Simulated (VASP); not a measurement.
All values below come from r2SCAN meta-GGA, VASP's PBE PAW potentials (set 64) (plane waves; VASP). Each cell was relaxed at this level, without spin-orbit coupling.

**Question.** Which of these comes out without a gap?
A. Be, P6_3/mmc (194)
B. BaHfO3, Pm-3m (221)
C. SnSe2, P-3m1 (164)
D. ZrS2, P-3m1 (164)

**Answer.** A, Be, P6_3/mmc (194). The others have gaps of 1.34 eV (ZrS2, P-3m1 (164)), 1.02 eV (SnSe2, P-3m1 (164)), 4.12 eV (BaHfO3, Pm-3m (221)).
